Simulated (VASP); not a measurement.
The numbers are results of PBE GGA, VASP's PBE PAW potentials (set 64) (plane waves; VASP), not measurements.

Input for VASP

**POSCAR**
```
EuS
1
    0.0000000000     2.9850000000     2.9850000000
    2.9850000000     0.0000000000     2.9850000000
    2.9850000000     2.9850000000     0.0000000000
Eu S
1 1
Direct
  0.0000000000   0.0000000000   0.0000000000
  0.5000000000   0.5000000000   0.5000000000
```

**INCAR**
```
SYSTEM = EuS
PREC = Accurate
ENCUT = 400
EDIFF = 1E-6
NELM = 100
ALGO = Normal
LREAL = .FALSE.
LASPH = .TRUE.
ISMEAR = 0
SIGMA = 0.05
GGA = PE
LMAXMIX = 6
LWAVE = .FALSE.
LCHARG = .FALSE.
ISIF = 2
KSPACING = 0.4
KGAMMA = .FALSE.
```

POTCAR, in this order: Eu_2 S (PBE.64 set). Program: vasp_std.

The 4f electrons are frozen in the core of the lanthanide potential, so 4f levels, which can set the real gap, and their magnetism are missing.

Problem. Predict the energy per atom (σ→0), pressure.

Solution. 
```
Property                                Value
---------------------  ----------------------
energy per atom (σ→0)  -512.1 kJ/mol of atoms
pressure                            -2.44 GPa
```

### OSZICAR
```
...
DAV:   7    -0.106102956089E+02   -0.13703E-01   -0.17020E-01   392   0.267E+00    0.329E+00
DAV:   8    -0.106151571373E+02   -0.48615E-02   -0.21843E-02   336   0.101E+00    0.221E-01
DAV:   9    -0.106154768377E+02   -0.31970E-03   -0.81470E-04   288   0.232E-01    0.117E-01
DAV:  10    -0.106158340824E+02   -0.35724E-03   -0.52001E-04   296   0.167E-01    0.869E-02
DAV:  11    -0.106158218416E+02    0.12241E-04   -0.92883E-05   352   0.582E-02    0.214E-02
DAV:  12    -0.106158229261E+02   -0.10845E-05   -0.36355E-06   288   0.160E-02    0.124E-02
DAV:  13    -0.106158227911E+02    0.13500E-06   -0.89053E-07   199   0.851E-03
   1 F= -.10615823E+02 E0= -.10615823E+02  d E =-.645666E-16
```

The compound is EuS in the rock salt structure. The cell was not relaxed at this level. The run is one of a series of settings (KGAMMA = .FALSE., KSPACING = 0.4, KPOINTS file removed against the base run), some of them coarse on purpose.
